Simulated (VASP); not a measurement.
# LuSb (rocksalt type) (Fm-3m) in VASP: a series of runs, part 2 of 2

VASP 6.6.1. The steps go on from the part before.

### Step 3. Single point, PBEsol (volume scaled by 0.84)

Input file INCAR:

```
SYSTEM = LuSb
  ALGO = Normal
  EDIFF = 1E-7
  ENCUT = 520
  GGA = PS
  ISIF = 2
  ISMEAR = -1
  LASPH = .TRUE.
  LCHARG = .FALSE.
  LREAL = .FALSE.
  LWAVE = .FALSE.
  NBANDS = 22
  NELM = 80
  PREC = Accurate
  SIGMA = 0.1
```

Input file KPOINTS:

```
k-points
0
G
  12 12 12
  0 0 0
```

Input file POSCAR:

```
LuSb
1.0
    0.0000000000      2.8289110699      2.8289110699
    2.8289110699      0.0000000000      2.8289110699
    2.8289110699      2.8289110699      0.0000000000
Lu Sb
1 1
Direct
    0.0000000000      0.0000000000      0.0000000000
    0.5000000000      0.5000000000      0.5000000000
```

Potentials or basis: VASP PAW PBE potentials, release 64 (Lu, Sb).

Run with:

```console
$ cat potpaw_PBE.64/Lu/POTCAR potpaw_PBE.64/Sb/POTCAR > POTCAR
$ mpirun -np 1 vasp_std > vasp.out
```

It took 46 s on 1 thread of Intel Xeon Platinum 8488C (Sapphire Rapids), shared host; peak memory 0.23 GiB.

The run converged. Its results:

```
Free energy            : -11.1479 eV
Pressure               : 17.0 GPa
Band gap on the k mesh : zero (band 15 reaches 7.61 eV, above the bottom of band 16 at 5.87 eV)
```

Levels at points of the mesh, in eV from the Fermi level:
```tsv
k point	band 12	band 13	band 14	band 15	band 16	band 17	band 18	band 19
(0.00, 0.00, 0.00)	-4.67	1.13	1.13	1.13	1.54	1.54	1.54	2.24
(0.50, 0.00, 0.00)	-4.67	-4.65	-2.17	-2.17	3.76	3.76	3.79	4.01
(0.50, 0.50, 0.00)	-4.68	-3.62	-1.03	-0.60	-0.60	2.77	3.48	4.83
```

Caveat: the PAW data sets were made with another functional, which shifts forces and pressure a little; spin-orbit coupling is left out, which moves the levels of the heavy elements.

### Step 4. Single point, PBEsol (volume scaled by 0.92)

Input file INCAR:

```
SYSTEM = LuSb
  PREC = Accurate
  ENCUT = 520
  EDIFF = 1E-6
  ISMEAR = -1
  SIGMA = 0.1
  LREAL = .FALSE.
  LASPH = .TRUE.
  NELM = 100
  ALGO = Normal
  ISIF = 2
  LWAVE = .FALSE.
  LCHARG = .TRUE.
  GGA = PS
  LELF = .TRUE.
  LVHAR = .TRUE.
  NBANDS = 22
```

Input file KPOINTS:

```
regular mesh
0
G
  12 12 12
  0 0 0
```

Input file POSCAR:

```
LuSb
1.0
    0.0000000000      2.9160086563      2.9160086563
    2.9160086563      0.0000000000      2.9160086563
    2.9160086563      2.9160086563      0.0000000000
Lu Sb
1 1
Direct
    0.0000000000      0.0000000000      0.0000000000
    0.5000000000      0.5000000000      0.5000000000
```

Potentials or basis: VASP PAW PBE potentials, release 64 (Lu, Sb).

Run with:

```console
$ cat potpaw_PBE.64/Lu/POTCAR potpaw_PBE.64/Sb/POTCAR > POTCAR
$ mpirun -np 1 vasp_std > vasp.out
```

OUTCAR:

```text
SYSTEM = LuSb
   PREC = Accurate
   ENCUT = 520
   EDIFF = 1E-6
   ISMEAR = -1
   LREAL = .FALSE.
   LASPH = .TRUE.
   NELM = 100
   ISIF = 2
   GGA = PS

 ion  position               nearest neighbor table
   1  0.000  0.000  0.000-   2 2.92   2 2.92   2 2.92   2 2.92   2 2.92   2 2.92
   2  0.500  0.500  0.500-   1 2.92   1 2.92   1 2.92   1 2.92   1 2.92   1 2.92

  LATTYP: Found a face centered cubic cell.
 ALAT       =     5.8320173126

  Lattice vectors:

 A1 = (   0.0000000000,   2.9160086563,   2.9160086563)
 A2 = (   2.9160086563,   0.0000000000,   2.9160086563)
 A3 = (   2.9160086563,   2.9160086563,   0.0000000000)

Analysis of symmetry for initial positions (statically):
=====================================================================
 Subroutine PRICEL returns:
 Original cell was already a primitive cell.

 Routine SETGRP: Setting up the symmetry group for a
 face centered cubic supercell.

 Subroutine GETGRP returns: Found 48 space group operations
 (whereof 48 operations were pure point group operations)
 out of a pool of 48 trial point group operations.

The static configuration has the point symmetry O_h .

Analysis of symmetry for dynamics (positions and initial velocities):
=====================================================================
 Subroutine PRICEL returns:
 Original cell was already a primitive cell.

 Routine SETGRP: Setting up the symmetry group for a
 face centered cubic supercell.

 Subroutine GETGRP returns: Found 48 space group operations
 (whereof 48 operations were pure point group operations)
 out of a pool of 48 trial point group operations.

The dynamic configuration has the point symmetry O_h .

 Subroutine INISYM returns: Found 48 space group operations
 (whereof 48 operations are pure point group operations),
 and found     1 'primitive' translations

[... 100 lines left out ...]
   ISIF   =      2    stress and relaxation
   ISYM   =      2    0-nonsym 1-usesym 2-fastsym
   POTIM  = 0.5000    time-step for ionic-motion
   TEBEG  =    0.0;   TEEND  =   0.0 temperature during run
   PSTRESS=    0.0 pullay stress
   NELECT =      30.0000    total number of electrons
   NUPDOWN=      -1.0000    fix difference up-down
   EMIN   =  10.00;   EMAX   =-10.00  energy-range for DOS
   EFERMI =   0.00;   METHOD = LEGACY
   ISMEAR =    -1;   SIGMA  =   0.10  broadening in eV -4-tet -1-fermi 0-gaus
   EFERMI_NEDOS =   21; number of points for ismear=-14 and -15
   IALGO  =     38    algorithm
   IMIX   =      4    mixing-type and parameters
     AMIX     =   0.40;   BMIX     =  1.00
     AMIX_MAG =   1.60;   BMIX_MAG =  1.00
  volume/ion in A,a.u.               =      24.80       167.33
  Fermi-wavevector in a.u.,A,eV,Ry     =   1.384575  2.616467 26.083015  1.917048
  Thomas-Fermi vector in A             =   2.509066
   LORBIT       =      0    0 simple, 1 ext, 2 COOP (PROOUT), +10 PAW based schemes
   GGA     = PS    functional components
   LHFCALC =     F    Hartree Fock is set to
   AEXX    =    0.0000 exact exchange contribution
   IVDW    =     0    specifies the selected vdW correction
   LEPSILON=     F    determine dielectric tensor
   LRPA    =     F    only Hartree local field effects (RPA)
 non-spin polarized calculation
  energy-cutoff  :      520.00
  volume of cell :       49.59
 maximum number of plane-waves:      1363
   NGX = 15   NGY = 15   NGZ = 15

 number of electron      30.0000007 magnetization

 Free energy of the ion-electron system (eV)
  ---------------------------------------------------
  ext. energy  EPLUGINS =         0.00000000
  ---------------------------------------------------
  free energy    TOTEN  =       -11.46283637 eV

  energy without entropy =      -11.45184160  energy(sigma->0) =      -11.45733899

 E-fermi :   5.7146     XC(G=0): -11.0138

 val. band max:        5.5972856405   @ k =   0.1667   0.0833   0.0000
 cond. band min:       5.7162106880   @ k =   0.2500   0.2500   0.0000
 fundamental gap:      0.1189250475
 Fermi energy:         5.7146114766

 k-point     1 :       0.0000    0.0000    0.0000
  band No.  band energies     occupation
      1     -50.4270      2.00000
      2     -21.1090      2.00000
      3     -21.1090      2.00000
      4     -21.1090      2.00000
      5      -5.2059      2.00000
      6       0.7654      2.00000
[... 589 lines left out ...]
     21      12.1302      0.00000
     22      14.9949      0.00000

 [... further k-points ...]
[... 5 lines left out ...]
  --------------------------------------------------------------------------------------
  -------------------------------------------------------------------------------------
  Total        2.1449705      2.1449705      2.1449705      0.0000000      0.0000000     -0.0000000
  in kB       69.3003589     69.3003589     69.3003589      0.0000000      0.0000000     -0.0000000
  external PRESSURE =      69.3003589 kB  Pullay stress =       0.0000000 kB

 VOLUME and BASIS-vectors are now :
 -----------------------------------------------------------------------------
  energy-cutoff  :      520.00
  volume of cell :       49.59
      direct lattice vectors                 reciprocal lattice vectors
     0.000000000  2.916008656  2.916008656    -0.171467255  0.171467255  0.171467255
     2.916008656  0.000000000  2.916008656     0.171467255 -0.171467255  0.171467255
     2.916008656  2.916008656  0.000000000     0.171467255  0.171467255 -0.171467255

 POSITION                                       TOTAL-FORCE (eV/Angst)
 -----------------------------------------------------------------------------------
      0.00000      0.00000      0.00000        -0.000000     -0.000000     -0.000000
      2.91601      2.91601      2.91601         0.000000      0.000000      0.000000
 -----------------------------------------------------------------------------------
    total drift:                                0.000000     -0.000000     -0.000000

  FREE ENERGIE OF THE ION-ELECTRON SYSTEM (eV)
  ---------------------------------------------------
  free  energy   TOTEN  =       -11.4628363716 eV

  energy  without entropy=      -11.4518416020  energy(sigma->0) =      -11.45733899
```

OSZICAR:

```text
N       E                     dE             d eps       ncg     rms          rms(c)
DAV:   1     0.135348826622E+03    0.13535E+03   -0.11746E+04  4166   0.417E+03
DAV:   2    -0.359182718225E+00   -0.13571E+03   -0.13032E+03  3616   0.471E+02
DAV:   3    -0.111938038552E+02   -0.10835E+02   -0.10704E+02  3698   0.825E+01
DAV:   4    -0.116884108981E+02   -0.49461E+00   -0.49255E+00  4752   0.155E+01
DAV:   5    -0.116969292771E+02   -0.85184E-02   -0.85163E-02  3956   0.199E+00    0.606E+00
DAV:   6    -0.114960198753E+02    0.20091E+00   -0.48164E-01  5430   0.212E+01    0.333E+00
DAV:   7    -0.114646532051E+02    0.31367E-01   -0.14498E-01  4866   0.283E+00    0.107E+00
DAV:   8    -0.114627808109E+02    0.18724E-02   -0.15335E-02  5216   0.155E+00    0.234E-01
DAV:   9    -0.114627933625E+02   -0.12552E-04   -0.90189E-04  4600   0.296E-01    0.852E-02
DAV:  10    -0.114628430962E+02   -0.49734E-04   -0.15243E-04  4560   0.118E-01    0.288E-02
DAV:  11    -0.114628379096E+02    0.51866E-05   -0.48298E-05  4482   0.642E-02    0.104E-02
DAV:  12    -0.114628364759E+02    0.14337E-05   -0.58175E-06  4440   0.263E-02    0.162E-03
DAV:  13    -0.114628363716E+02    0.10424E-06   -0.44240E-07  2414   0.441E-03
   1 F= -.11462836E+02 E0= -.11457339E+02  d E =-.109948E-01
```

Run time: 36 s. Hardware: 1 thread of Intel Xeon Platinum 8488C (Sapphire Rapids), shared host; peak memory 0.23 GiB.

What came out:

| Quantity | Value |
| --- | --- |
| Free energy | -11.4628 eV |
| Pressure | 6.9 GPa |
| Band gap on the k mesh | zero (band 15 reaches 6.90 eV, above the bottom of band 16 at 4.97 eV) |

Caveat: the PAW data sets were made with another functional, which shifts forces and pressure a little; spin-orbit coupling is left out, which moves the levels of the heavy elements.

### Step 5. Summary

| cell | gap on the mesh (eV) | pressure (GPa) |
| --- | --- | --- |
| a = 3.869 Å, angles 60.0°, 2 atoms | none | 32.5 |
| a = 4.001 Å, angles 60.0°, 2 atoms | none | 17.0 |
| a = 4.124 Å, angles 60.0°, 2 atoms | none | 6.9 |

Alike in all rows: task single point; level PBEsol; potentials or basis VASP PAW PBE potentials, release 64 (Lu, Sb); no spin polarisation; k mesh 12 × 12 × 12; cutoff (eV) 520; smearing fermi-dirac 0.1 eV.

Caveats: the PAW data sets were made with another functional, which shifts forces and pressure a little; spin-orbit coupling is left out, which moves the levels of the heavy elements.

Total energies depend on the potentials used, so only differences within one code and one set of settings carry meaning.
